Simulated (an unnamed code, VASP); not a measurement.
# InAs (honeycomb InAs, 2 layers, AA stacking): VASP beside the unnamed code, part 2 of 2

Aim: how closely do two programs agree when they are given the same cell, functional and k mesh? Of the first pair: The structure shown is the start of the unnamed-code relaxation below; VASP solves that cell, so the two are compared at the walk's first step.

VASP 6.6.1 and the unnamed code.

So far: The structure; the unnamed code: relaxation, PBE with D3(BJ); VASP: single point, PBE with D3(BJ), start cell, pair 1.

**3. VASP: single point, PBE with D3(BJ), start cell, pair 1 (continued)**

Level of this step: PBE with D3(BJ); plane waves and PAW (As, In_d) (VASP).

Numbers of over 12 decimals in the logs are rounded to 6 here.

From OUTCAR (step 3):

```text
ion  position               nearest neighbor table
   1  0.667  0.333  0.393-   3 2.60   3 2.60   3 2.60
   2  0.667  0.333  0.576-   4 2.60   4 2.60   4 2.60
   3  0.333  0.667  0.424-   1 2.60   1 2.60   1 2.60   4 3.96
   4  0.333  0.667  0.607-   2 2.60   2 2.60   2 2.60   3 3.96

  LATTYP: Found a hexagonal cell.
 ALAT       =     4.3600000000
 C/A-ratio  =     4.9587155963

 Subroutine GETGRP returns: Found  6 space group operations
 (whereof  6 operations were pure point group operations)

The static configuration has the point symmetry C_3v.

 Found      7 irreducible k-points:

   k-points           NKPTS =      7   k-points in BZ     NKDIM =      7   number of bands    NBANDS=     24

   dimension x,y,z NGX =    28 NGY =   28 NGZ =  144
   dimension x,y,z NGXF=    56 NGYF=   56 NGZF=  288

   ENCUT  =  400.0 eV  29.40 Ry    5.42 a.u.   7.11  7.11 35.26*2*pi/ulx,y,z

   NELECT =      36.0000    total number of electrons

 k-points in reciprocal lattice and weights: Automatic mesh
   0.00000000  0.00000000  0.00000000       0.028
   0.16666667 -0.00000000  0.00000000       0.167
   0.33333333 -0.00000000  0.00000000       0.167
   0.50000000 -0.00000000  0.00000000       0.083
   0.16666667  0.16666667  0.00000000       0.167
   0.33333333  0.16666667  0.00000000       0.333
   0.33333333  0.33333333  0.00000000       0.056

 dipolmoment           0.000000      0.000000     -0.118634 electrons x Angstroem

 average (electrostatic) potential at core
       1 -55.5924       2 -56.0828       3-102.8028       4-103.1773

 E-fermi :  -1.5967

 k-point     1 :       0.0000    0.0000    0.0000
  band No.  band energies     occupation
    ...
     15      -2.5802      2.00000
     16      -2.5802      2.00000
     17      -2.0536      1.99979
     18      -2.0536      1.99978
     19      -1.6317      1.33668
     20      -1.2689      0.00284
     21       0.7981      0.00000
     22       2.3439      0.00000
     23       2.3439      0.00000
     24       2.4703      0.00000

 k-point     2 :       0.1667   -0.0000    0.0000
  band No.  band energies     occupation
    ...
     14      -4.9896      2.00000
     15      -3.7466      2.00000
     16      -2.9647      2.00000
     17      -2.8055      2.00000
     18      -2.4306      2.00000
     19      -0.5229      0.00000
     20       0.0973      0.00000
     21       0.9086      0.00000
     22       1.7704      0.00000
     23       2.2621      0.00000
    ...

 k-point     3 :       0.3333   -0.0000    0.0000
  band No.  band energies     occupation
    ...
     14      -6.2317      2.00000
     15      -3.8386      2.00000
     16      -3.5570      2.00000
     17      -3.0152      2.00000
     18      -2.4080      2.00000
     19      -0.4838      0.00000
     20      -0.2603      0.00000
     21       0.6424      0.00000
     22       1.2566      0.00000
     23       2.9780      0.00000
    ...

 Edisp (eV)   -0.77723

  Total      -0.46852    -0.46852     0.87734     0.00000     0.00000     0.00000
  in kB      -2.10903    -2.10903     3.94928     0.00000     0.00000     0.00000
  external pressure =       -0.09 kB  Pullay stress =        0.00 kB

  energy-cutoff  :      400.00
  volume of cell :      355.93
      direct lattice vectors                 reciprocal lattice vectors
     4.360000000  0.000000000  0.000000000     0.229357798  0.132419778  0.000000000
    -2.180000000  3.775871000  0.000000000     0.000000000  0.264839556  0.000000000
     0.000000000  0.000000000 21.620000000     0.000000000  0.000000000  0.046253469

 POSITION                                       TOTAL-FORCE (eV/Angst)
 -----------------------------------------------------------------------------------
      2.18000      1.25862      8.50000         0.000000     -0.000000     -0.202265
      2.18000      1.25862     12.46000         0.000000      0.000000      0.033491
      0.00000      2.51725      9.16000        -0.000000      0.000000     -0.002640
      0.00000      2.51725     13.12000        -0.000000     -0.000000      0.171414
 -----------------------------------------------------------------------------------
    total drift:                               -0.000002      0.000189      0.001101

  FREE ENERGIE OF THE ION-ELECTRON SYSTEM (eV)
  ---------------------------------------------------
  free  energy   TOTEN  =       -14.4690849219 eV

  energy  without entropy=      -14.4632929947  energy(sigma->0) =      -14.46618896

 vacuum level on the upper side and lower side of the slab         2.201         3.505

 total charge
# of ion       s       p       d       tot
------------------------------------------
    1        1.246   1.490   0.018   2.754
    2        1.261   1.475   0.018   2.754
    3        0.903   0.623   9.870  11.397
    4        0.907   0.630   9.869  11.406
--------------------------------------------------
tot          4.317   4.218  19.775  28.310

[... 3 further parts left out ...]
```

**4. Comparison**

Known differences besides the potentials themselves: the data sets hold 56 valence electrons in the unnamed code (on its default PAW (the set named soft_2) files) and 36 in VASP; the cutoff is 420 eV in the unnamed code and 400 eV in VASP. Total energies have different zeros and are not compared.

Forces (eV/Å; atoms numbered as in POSCAR):

```tsv
atom	unnamed code x, y, z	VASP x, y, z
As1	0.000, 0.000, -0.199	0.000, 0.000, -0.202
As2	0.000, 0.000, 0.036	0.000, 0.000, 0.033
In3	0.000, 0.000, -0.004	0.000, 0.000, -0.003
In4	0.000, 0.000, 0.167	0.000, 0.000, 0.171
```

The forces differ by 1.9 meV/Å r.m.s., which is 2.5 % of the r.m.s. force of 0.077 eV/Å (both taken over all components). Where the cell holds vacuum, a pressure given here is an average over it and none of the material.

**5. The unnamed code: relaxation, PBE with D3(BJ)**

This run makes the geometry at which the two programs are then compared.

The structure compared here is the end of the unnamed-code relaxation.

This is the run of step 2 again, met here at its other cell.

**6. VASP: single point, PBE with D3(BJ), cell relaxed in part, pair 2**

The same cell, functional, mesh and smearing now go to VASP, with its own data sets.

Input file INCAR:

```
SYSTEM = InAs
PREC = Accurate
ENCUT = 500
EDIFF = 1E-06
NELM = 120
ISMEAR = -1
SIGMA = 0.05
LREAL = .FALSE.
ALGO = Normal
GGA = PE
IVDW = 12
NBANDS = 24
LORBIT = 11
LWAVE = .FALSE.
LCHARG = .FALSE.
ISIF = 2
LDIPOL = .TRUE.
IDIPOL = 3
DIPOL = 0.5 0.5 0.5
LVHAR = .TRUE.
LASPH = .TRUE.
GGA_COMPAT = .FALSE.
EFERMI = MIDGAP
NELMDL = -8
```

Input file POSCAR:

```
InAs
1.0
    4.3249131561      0.0000000000      0.0000000000
   -2.1624565781      3.7454846624      0.0000000000
    0.0000000000      0.0000000000     21.6200000000
As In
2 2
Direct
    0.6666666667      0.3333333333      0.3826474956
    0.6666666667      0.3333333333      0.5848253172
    0.3333333333      0.6666666667      0.4150735440
    0.3333333333      0.6666666667      0.6174536432
```

Input file KPOINTS:

```
Automatic mesh
0
Gamma
6 6 1
0 0 0
```

PAW data sets: As and In_d (PBE family, release 64).

The run is started by

```console
mpirun -np 1 vasp_std
```

The program printed:

```text
[... set-up lines as in an earlier step ...]
 entering main loop
       N       E                     dE             d eps       ncg     rms          rms(c)
DAV:   1     0.268716953947E+03    0.26872E+03   -0.14184E+04   344   0.117E+03
DAV:   2     0.128596453974E+02   -0.25586E+03   -0.25151E+03   384   0.295E+02
DAV:   3    -0.136856318404E+02   -0.26545E+02   -0.26431E+02   432   0.124E+02
DAV:   4    -0.146309380186E+02   -0.94531E+00   -0.94452E+00   400   0.284E+01
[...]
DAV:  25    -0.137728321400E+02   -0.21196E-05   -0.76048E-08   296   0.116E-03    0.269E-04
DAV:  26    -0.137728334758E+02   -0.13358E-05   -0.54888E-08   256   0.744E-04    0.134E-04
DAV:  27    -0.137728336438E+02   -0.16802E-06   -0.36166E-09   312   0.449E-04
   1 F= -.14512916E+02 E0= -.14510990E+02  d E =-.385356E-02
```

Hardware: 1 MPI rank of Intel Xeon 6975P-C (Granite Rapids), shared host.

OUTCAR, selected parts (step 6):

```text
 Edisp (eV)   -0.74008

  Total       0.05128     0.05128    -0.00270    -0.00000     0.00000     0.00000
  in kB       0.23460     0.23460    -0.01236    -0.00000     0.00000     0.00000
  external pressure =        0.15 kB  Pullay stress =        0.00 kB

 POSITION                                       TOTAL-FORCE (eV/Angst)
 -----------------------------------------------------------------------------------
      2.16246      1.24849      8.27284        -0.000000      0.000000     -0.008035
      2.16246      1.24849     12.64392         0.000000     -0.000000     -0.001425
     -0.00000      2.49699      8.97389         0.000000     -0.000000      0.005530
     -0.00000      2.49699     13.34935        -0.000000      0.000000      0.003929
 -----------------------------------------------------------------------------------
    total drift:                                0.000000     -0.000000     -0.002486

  FREE ENERGIE OF THE ION-ELECTRON SYSTEM (eV)
  ---------------------------------------------------
  free  energy   TOTEN  =       -14.5129163920 eV

  energy  without entropy=      -14.5090628322  energy(sigma->0) =      -14.51098961

[... 1 part as in an earlier step ...]

[... 2 further parts left out ...]
[key lines of the parts left out:]
E-fermi :  -1.5926
```

**7. Comparison**

What differs besides the data sets and the points named for the pairs above, as far as they apply: the data sets hold 56 valence electrons in the unnamed code (on its default PAW (the set named soft_2) files) and 36 in VASP; the cutoff is 420 eV in the unnamed code and 500 eV in VASP; the unnamed code's pressure holds a Pulay correction, VASP's none. Total energies have different zeros and are not compared.

Compared:

```tsv
quantity	unnamed code	VASP	difference
pressure (GPa)	0.00	0.02	-0.01
gap on the k mesh (eV)	0.183	0.178	+0.005
```

The largest component of a force difference here is 4 meV/Å. A gap on the mesh is an upper bound, since the band edges may lie between its points. Where the cell holds vacuum, a pressure given here is an average over it and none of the material.

**8. What came out**

* r.m.s. force difference (single point, PBE with D3(BJ), start cell, pair 1): 1.9 meV/Å
* difference in gap on the k mesh (single point, PBE with D3(BJ), cell relaxed in part, pair 2): 0.0050 eV

In words: The r.m.s. force difference is 1.9 meV/Å (single point, PBE with D3(BJ), start cell, pair 1), within the 12 meV/Å picked in this series as the mark of a large difference. The data sets hold unlike numbers of valence electrons (56 in the unnamed code and 36 in VASP), so part of the differences may come from the potentials. Such differences can come from data sets, numerical settings and the points named under the comparisons, not from the functional's error against experiment.

[Lines on the potential files, build, host, timing and source positions are cut from VASP's logs without a mark.]

[Logs are printed without paths, hosts, clocks, repeated set-up lines and the standing remarks that a program may print on its own settings, such as how far it seeks lower states.]

[Hosts, paths, dates, database ids (printed as entryN), source tags and the programs' standing remarks are cut or masked in the printed files.]

[VASP runs that did not converge can be left out without a line of their own.]
